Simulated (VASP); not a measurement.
Data:

```
CELL_PARAMETERS angstrom
      0.00000     2.53621     2.53621
      2.53621     0.00000     2.53621
      2.53621     2.53621     0.00000
ATOMIC_POSITIONS crystal
  Hf 0.00000 0.00000 0.00000
  O  0.25000 0.25000 0.25000
  O  0.75000 0.75000 0.75000
```

Calculation: PBE GGA, VASP's PBE PAW potentials (set 64) (plane waves; VASP). Settings: 600 eV cut-off, 8×8×8 Γ-centred mesh, Gaussian smearing of 0.050 eV, potentials Hf_pv O.

Unless said otherwise, spin-orbit coupling is left out, though it shifts the bands of the heavy elements here.

Each row applies one change to this cell, which was relaxed at other settings and keeps the small stress of the first row; at a fixed cut-off the stress holds a Pulay part, so it need not integrate to ΔE exactly. Stress is in GPa, positive when the cell is compressed; gaps are those on the k-mesh, and 0.00 means metallic.

| change | ΔE (meV/atom) | σxx | σyy | σzz | largest shear component, with its sign (GPa) | largest force (eV/Å) | gap (eV) |
|---|---|---|---|---|---|---|---|
| none | 0.0 | -0.25 | -0.25 | -0.25 | 0.00 | 0.000 | 3.80 |
| biaxial strain of +3.0 % in the xy plane | 36.9 | -17.58 | -17.58 | -4.83 | 0.00 | 0.000 | 3.38 |
| atom 2 (O) moved by -0.025 Å along y | 1.1 | -0.22 | -0.16 | -0.22 | 0.84 | 0.272 | 3.80 |
| uniaxial strain of -4.0 % along z | 33.1 | 4.35 | 4.35 | 24.45 | 0.00 | 0.000 | 3.41 |
| biaxial strain of -1.0 % in the xy plane | [?] | [?] | [?] | [?] | [?] | [?] | [?] |
| isotropic strain of -0.5 % | 2.2 | 3.66 | 3.66 | 3.66 | 0.00 | 0.000 | 3.84 |
| isotropic strain of -4.0 % | 142.6 | 39.80 | 39.80 | 39.80 | 0.00 | 0.000 | 4.13 |
| atom 3 (O) moved by -0.200 Å along x | [?] | [?] | [?] | [?] | [?] | [?] | [?] |
| biaxial strain of -1.5 % in the xz plane | 10.9 | 10.34 | 2.98 | 10.34 | 0.00 | 0.000 | 3.80 |

### Question
Complete the blanks.

### Answer

- biaxial strain of -1.0 % in the xy plane, ΔE (meV/atom): 4.9
- biaxial strain of -1.0 % in the xy plane, σxx: 6.65
- biaxial strain of -1.0 % in the xy plane, σyy: 6.65
- biaxial strain of -1.0 % in the xy plane, σzz: 1.82
- biaxial strain of -1.0 % in the xy plane, largest shear component, with its sign (GPa): 0.00
- biaxial strain of -1.0 % in the xy plane, largest force (eV/Å): 0.000
- biaxial strain of -1.0 % in the xy plane, gap (eV): 3.81
- atom 3 (O) moved by -0.200 Å along x, ΔE (meV/atom): 73.8
- atom 3 (O) moved by -0.200 Å along x, σxx: 5.60
- atom 3 (O) moved by -0.200 Å along x, σyy: 1.80
- atom 3 (O) moved by -0.200 Å along x, σzz: 1.80
- atom 3 (O) moved by -0.200 Å along x, largest shear component, with its sign (GPa): -7.03
- atom 3 (O) moved by -0.200 Å along x, largest force (eV/Å): 2.253
- atom 3 (O) moved by -0.200 Å along x, gap (eV): 3.71

Failed runs are left out, and for metals the shear rows, which the mesh's noise covers.

The compound is HfO2 in the fluorite structure, the high-temperature cubic form, which is unstable at 0 K; the monoclinic form is the stable one.
